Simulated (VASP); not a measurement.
# KRb2RuF6 (Fm-3m) in VASP: single point with r2SCAN

Aim: the single point of KRb2RuF6 with r2SCAN.

All numbers are computed with VASP 6.6.1; they aren't measurements. Logs are shortened: lines on timing, memory, paths and dates and some standing lists are left out, and cuts for length are marked.

## (1) The cell of the first run

The structure is cubic, space group Fm-3m (No. 225). Conventional cell: a = 8.775 Å, b = 8.775 Å, c = 8.775 Å, α = 90.00°, β = 90.00°, γ = 90.00°. K (site symmetry m-3m) has 6 F at 2.42 Å within 3.2 Å. Within 2.6 Å of F (site symmetry 4mm) lie 1 Ru at 1.97 Å and 1 K at 2.42 Å. Ru (site symmetry m-3m) has 6 F at 1.97 Å within 2.6 Å. Within 4.1 Å of Rb (site symmetry -43m) lie 12 F at 3.11 Å and 4 K at 3.80 Å and 4 Ru at 3.80 Å.

## (2) Single point, r2SCAN

The input, POSCAR:

```
KRb2RuF6
1.0
    0.0000000000      4.3876566600      4.3876566600
    4.3876566600      0.0000000000      4.3876566600
    4.3876566600      4.3876566600      0.0000000000
K F Ru Rb
1 6 1 2
Direct
    0.5000000000      0.5000000000      0.5000000000
    0.7760000000      0.2240000000      0.2240000000
    0.2240000000      0.7760000000      0.2240000000
    0.2240000000      0.7760000000      0.7760000000
    0.7760000000      0.2240000000      0.7760000000
    0.2240000000      0.2240000000      0.7760000000
    0.7760000000      0.7760000000      0.2240000000
    0.0000000000      0.0000000000      0.0000000000
    0.2500000000      0.2500000000      0.2500000000
    0.7500000000      0.7500000000      0.7500000000
```

The input, INCAR.step1:

```
PREC = Accurate ; ENCUT = 520
ISMEAR = -1 ; SIGMA = 0.1
LREAL = F ; LASPH = T
NELM = 100 ; NBANDS = 52
GGA = PE ; ALGO = Normal
EDIFF = 1E-4 ; LWAVE = T
LCHARG = F
```

The input, INCAR.step2:

```
PREC = Accurate ; ENCUT = 520
EDIFF = 1E-6 ; ISMEAR = -1
SIGMA = 0.1 ; LREAL = F
LASPH = T ; NELM = 100
ALGO = Normal ; ISIF = 2
LWAVE = F ; LCHARG = F
METAGGA = R2SCAN ; LMIXTAU = T
NBANDS = 52 ; ISTART = 1
```

The input, KPOINTS:

```
Automatic mesh
0
Gamma
  7 7 7
```

Potentials or basis: VASP PAW PBE potentials, release 64 (K_sv, F, Ru_pv, Rb_sv).

Started as:

```
> cat potpaw_PBE.64/K_sv/POTCAR potpaw_PBE.64/F/POTCAR potpaw_PBE.64/Ru_pv/POTCAR potpaw_PBE.64/Rb_sv/POTCAR > POTCAR
> cp INCAR.step1 INCAR
> mpirun -np 1 vasp_std > vasp.out
> cp INCAR.step2 INCAR
> mpirun -np 1 vasp_std > vasp.out
```

OUTCAR:

```text
PREC = Accurate
   ENCUT = 520
   EDIFF = 1E-6
   ISMEAR = -1
   LREAL = F
   LASPH = T
   NELM = 100
   ISIF = 2
   METAGGA = R2SCAN
   ISTART = 1

 ion  position               nearest neighbor table
   1  0.500  0.500  0.500-   2 2.42   3 2.42   4 2.42   5 2.42   6 2.42   7 2.42   9 3.80   9 3.80
                             9 3.80  10 3.80  10 3.80  10 3.80  10 3.80   9 3.80
   2  0.776  0.224  0.224-   8 1.97   1 2.42  10 3.11  10 3.11   9 3.11   9 3.11
   3  0.224  0.776  0.224-   8 1.97   1 2.42  10 3.11  10 3.11   9 3.11   9 3.11
   4  0.224  0.776  0.776-   8 1.97   1 2.42  10 3.11  10 3.11   9 3.11   9 3.11
   5  0.776  0.224  0.776-   8 1.97   1 2.42  10 3.11  10 3.11   9 3.11   9 3.11
   6  0.224  0.224  0.776-   8 1.97   1 2.42  10 3.11  10 3.11   9 3.11   9 3.11
   7  0.776  0.776  0.224-   8 1.97   1 2.42  10 3.11  10 3.11   9 3.11   9 3.11
   8  0.000  0.000  0.000-   2 1.97   3 1.97   4 1.97   5 1.97   6 1.97   7 1.97  10 3.80  10 3.80
                            10 3.80   9 3.80   9 3.80   9 3.80  10 3.80   9 3.80
   9  0.250  0.250  0.250-   2 3.11   5 3.11   7 3.11   3 3.11   4 3.11   7 3.11   4 3.11   5 3.11
                             6 3.11   2 3.11   3 3.11   6 3.11   8 3.80   8 3.80   8 3.80   1 3.80
  10  0.750  0.750  0.750-   4 3.11   5 3.11   7 3.11   2 3.11   3 3.11   7 3.11   2 3.11   5 3.11
                             6 3.11   3 3.11   4 3.11   6 3.11   1 3.80   8 3.80   8 3.80   1 3.80

  LATTYP: Found a face centered cubic cell.
 ALAT       =     8.7753133200

  Lattice vectors:

 A1 = (   0.0000000000,   4.3876566600,   4.3876566600)
 A2 = (   4.3876566600,   0.0000000000,   4.3876566600)
 A3 = (   4.3876566600,   4.3876566600,   0.0000000000)

Analysis of symmetry for initial positions (statically):
=====================================================================
 Subroutine PRICEL returns:
 Original cell was already a primitive cell.

 Routine SETGRP: Setting up the symmetry group for a
 face centered cubic supercell.

 Subroutine GETGRP returns: Found 48 space group operations
 (whereof 48 operations were pure point group operations)
 out of a pool of 48 trial point group operations.

The static configuration has the point symmetry O_h .

Analysis of symmetry for dynamics (positions and initial velocities):
=====================================================================
 Subroutine PRICEL returns:
 Original cell was already a primitive cell.

 Routine SETGRP: Setting up the symmetry group for a
 face centered cubic supercell.

 Subroutine GETGRP returns: Found 48 space group operations
 (whereof 48 operations were pure point group operations)
 out of a pool of 48 trial point group operations.

The dynamic configuration has the point symmetry O_h .

 Subroutine INISYM returns: Found 48 space group operations
 (whereof 48 operations are pure point group operations),
 and found     1 'primitive' translations

----------------------------------------------------------------------------------------

                                     Primitive cell

  volume of cell :     168.9382

  direct lattice vectors                    reciprocal lattice vectors
     0.000000000  4.387656660  4.387656660    -0.113956045  0.113956045  0.113956045
     4.387656660  0.000000000  4.387656660     0.113956045 -0.113956045  0.113956045
     4.387656660  4.387656660  0.000000000     0.113956045  0.113956045 -0.113956045

  length of vectors
     6.205083556  6.205083556  6.205083556     0.197377660  0.197377660  0.197377660

  position of ions in fractional coordinates (direct lattice)
     0.500000000  0.500000000  0.500000000
     0.776000000  0.224000000  0.224000000
     0.224000000  0.776000000  0.224000000
     0.224000000  0.776000000  0.776000000
     0.776000000  0.224000000  0.776000000
     0.224000000  0.224000000  0.776000000
     0.776000000  0.776000000  0.224000000
     0.000000000  0.000000000  0.000000000
     0.250000000  0.250000000  0.250000000
     0.750000000  0.750000000  0.750000000

  ion indices of the primitive-cell ions
   primitive index   ion index
                 1           1
                 2           2
                 3           3
                 4           4
                 5           5
                 6           6
                 7           7
                 8           8
                 9           9
                10          10

----------------------------------------------------------------------------------------

 KPOINTS: Automatic mesh

Automatic generation of k-mesh.
 Grid dimensions read from file:
 generate k-points for:    7    7    7

 Generating k-lattice:

  Cartesian coordinates                     Fractional coordinates (reciprocal lattice)
    -0.016279435  0.016279435  0.016279435     0.142857143  0.000000000  0.000000000
     0.016279435 -0.016279435  0.016279435     0.000000000  0.142857143  0.000000000
     0.016279435  0.016279435 -0.016279435     0.000000000  0.000000000  0.142857143

  Length of vectors
     0.028196809  0.028196809  0.028196809

  Shift w.r.t. Gamma in fractional coordinates (k-lattice)
     0.000000000  0.000000000  0.000000000

 Subroutine IBZKPT returns following result:
 ===========================================

 Found     20 irreducible k-points:

 Following reciprocal coordinates:
            Coordinates               Weight
  0.000000  0.000000  0.000000      1.000000
  0.142857  0.000000  0.000000      8.000000
  0.285714  0.000000  0.000000      8.000000
  0.428571  0.000000  0.000000      8.000000
  0.142857  0.142857  0.000000      6.000000
  0.285714  0.142857  0.000000     24.000000
[... 12 lines left out ...]
 -0.428571  0.428571  0.142857     24.000000
 -0.285714  0.428571  0.142857     24.000000
   k-points           NKPTS =     20   k-points in BZ     NKDIM =     20   number of bands    NBANDS=     52
   number of dos      NEDOS =    301   number of ions     NIONS =     10
   total plane-waves  NPLWV = 110592
   dimension x,y,z NGX =    48 NGY =   48 NGZ =   48
   dimension x,y,z NGXF=    96 NGYF=   96 NGZF=   96
   ions per type =               1   6   1   2
   NGX,Y,Z   is equivalent  to a cutoff of  12.86, 12.86, 12.86 a.u.
   NGXF,Y,Z  is equivalent  to a cutoff of  25.72, 25.72, 25.72 a.u.
 SYSTEM =  unknown system
   PREC   = accura    normal or accurate (medium, high low for compatibility)
   ISTART =      1    job   : 0-new  1-cont  2-samecut
   ICHARG =      0    charge: 1-file 2-atom 10-const
   ISPIN  =      1    spin polarized calculation?
   LNONCOLLINEAR =      F non collinear calculations
   LSORBIT =      F    spin-orbit coupling
   LASPH  =      T    aspherical Exc in radial PAW
   ENCUT  =  520.0 eV  38.22 Ry    6.18 a.u.  11.54 11.54 11.54*2*pi/ulx,y,z
   NELM   =    100;   NELMIN=  2; NELMDL=  0     # of ELM steps
   EDIFF  = 0.1E-05   stopping-criterion for ELM
   LREAL  =      F    real-space projection
   EDIFFG = 0.1E-04   stopping-criterion for IOM
   NSW    =      0    number of steps for IOM
   IBRION =     -1    ionic relax: 0-MD 1-quasi-New 2-CG
   NFREE  =      0    steps in history (QN), initial steepest desc. (CG)
   ISIF   =      2    stress and relaxation
   ISYM   =      2    0-nonsym 1-usesym 2-fastsym
   POTIM  = 0.5000    time-step for ionic-motion
   TEBEG  =    0.0;   TEEND  =   0.0 temperature during run
   PSTRESS=    0.0 pullay stress
   NELECT =      83.0000    total number of electrons
   NUPDOWN=      -1.0000    fix difference up-down
   EMIN   =  10.00;   EMAX   =-10.00  energy-range for DOS
   EFERMI =   0.00;   METHOD = LEGACY
   ISMEAR =    -1;   SIGMA  =   0.10  broadening in eV -4-tet -1-fermi 0-gaus
   EFERMI_NEDOS =   21; number of points for ismear=-14 and -15
   IALGO  =     38    algorithm
   IMIX   =      4    mixing-type and parameters
     AMIX     =   0.40;   BMIX     =  1.00
     AMIX_MAG =   1.60;   BMIX_MAG =  1.00
  volume/ion in A,a.u.               =      16.89       114.01
  Fermi-wavevector in a.u.,A,eV,Ry     =   1.291789  2.441127 22.704296  1.668719
  Thomas-Fermi vector in A             =   2.423537
   LORBIT       =      0    0 simple, 1 ext, 2 COOP (PROOUT), +10 PAW based schemes
   METAGGA = R2SCAN    functional components
   LHFCALC =     F    Hartree Fock is set to
   AEXX    =    0.0000 exact exchange contribution
   IVDW    =     0    specifies the selected vdW correction
   LEPSILON=     F    determine dielectric tensor
   LRPA    =     F    only Hartree local field effects (RPA)
 non-spin polarized calculation
  energy-cutoff  :      520.00
  volume of cell :      168.94
 maximum number of plane-waves:      4573
 NGX is ok and might be reduce to    48
   NGX = 23   NGY = 23   NGZ = 23

 number of electron      83.0000011 magnetization

 Free energy of the ion-electron system (eV)
  ---------------------------------------------------
  ext. energy  EPLUGINS =         0.00000000
  ---------------------------------------------------
  free energy    TOTEN  =      -103.68257292 eV

  energy without entropy =     -103.41829983  energy(sigma->0) =     -103.55043637

 E-fermi :   1.7705     XC(G=0):  -9.6311

 val. band max:        1.6698483510   @ k =   0.4286   0.4286   0.0000
 cond. band min:       4.7541216164   @ k =  -0.4286   0.4286   0.0000
 fundamental gap:      3.0842732653
 Fermi energy:         1.7704758804

 k-point     1 :       0.0000    0.0000    0.0000
  band No.  band energies     occupation
      1     -42.5260      2.00000
      2     -42.5260      2.00000
      3     -42.5260      2.00000
      4     -28.4837      2.00000
      5     -25.9252      2.00000
      6     -25.8729      2.00000
[... 44 lines left out ...]
     51       9.3090      0.00000
     52       9.3090      0.00000
[... 1043 lines left out ...]
     51       9.2618      0.00000
     52       9.6259      0.00000

------------------------ aborting loop because EDIFF is reached ----------------------------------------

  FORCE on cell =-STRESS in cart. coord.  units (eV):
  Direction    XX          YY          ZZ          XY          YZ          ZX
  --------------------------------------------------------------------------------------
  -------------------------------------------------------------------------------------
  Total        4.0970764      4.0970764      4.0970764     -0.0000000      0.0000000      0.0000000
  in kB       38.8558796     38.8558796     38.8558796     -0.0000000      0.0000000      0.0000000
  external PRESSURE =      38.8558796 kB  Pullay stress =       0.0000000 kB

 VOLUME and BASIS-vectors are now :
 -----------------------------------------------------------------------------
  energy-cutoff  :      520.00
  volume of cell :      168.94
      direct lattice vectors                 reciprocal lattice vectors
     0.000000000  4.387656660  4.387656660    -0.113956045  0.113956045  0.113956045
     4.387656660  0.000000000  4.387656660     0.113956045 -0.113956045  0.113956045
     4.387656660  4.387656660  0.000000000     0.113956045  0.113956045 -0.113956045

 POSITION                                       TOTAL-FORCE (eV/Angst)
 -----------------------------------------------------------------------------------
      4.38766      4.38766      4.38766        -0.000000      0.000000      0.000000
      1.96567      4.38766      4.38766         0.468231      0.000000      0.000000
      4.38766      1.96567      4.38766        -0.000000      0.468231      0.000000
      6.80964      4.38766      4.38766        -0.468231      0.000000      0.000000
      4.38766      6.80964      4.38766        -0.000000     -0.468231      0.000000
      4.38766      4.38766      1.96567        -0.000000      0.000000      0.468231
      4.38766      4.38766      6.80964        -0.000000      0.000000     -0.468231
      0.00000      0.00000      0.00000        -0.000000      0.000000      0.000000
      2.19383      2.19383      2.19383        -0.000000      0.000000      0.000000
      6.58148      6.58148      6.58148        -0.000000      0.000000     -0.000000
 -----------------------------------------------------------------------------------
    total drift:                                0.000000      0.000000      0.000000

  FREE ENERGIE OF THE ION-ELECTRON SYSTEM (eV)
  ---------------------------------------------------
  free  energy   TOTEN  =      -103.6825729214 eV

  energy  without entropy=     -103.4182998269  energy(sigma->0) =     -103.55043637
```

Wall time 29 min (1 thread of Oxide Virtual Turin-like, shared host); peak memory 0.44 GiB.

Results:

```
Free energy            : -103.6826 eV
Pressure               : 3.9 GPa
Largest force          : 0.468 eV/Å
Band gap on the k mesh : zero (an odd number of electrons rules out a gap without spin polarisation)
```

Forces in eV/Å, atoms in the order of the input:
```
K    0.000  0.000  0.000
F    0.468  0.000  0.000
F    0.000  0.468  0.000
F   -0.468  0.000  0.000
F    0.000 -0.468  0.000
F    0.000  0.000  0.468
F    0.000  0.000 -0.468
Ru   0.000  0.000  0.000
Rb   0.000  0.000  0.000
Rb   0.000  0.000  0.000
```

Levels at points of the mesh, in eV from the Fermi level:
```tsv
k point	band 38	band 39	band 40	band 41	band 42	band 43	band 44	band 45	band 46	band 47
(0.00, 0.00, 0.00)	-4.49	-4.49	-0.24	-0.24	-0.24	3.10	3.10	3.41	5.74	5.74
```

Caveat: the cell stands under pressure; the PAW data sets were made with another functional, which shifts forces and pressure a little; an odd number of electrons without spin polarisation forces a metal; a magnetic or distorted state may lie lower.

The gap in the log of VASP goes by the Fermi energy; the results here count the filled bands.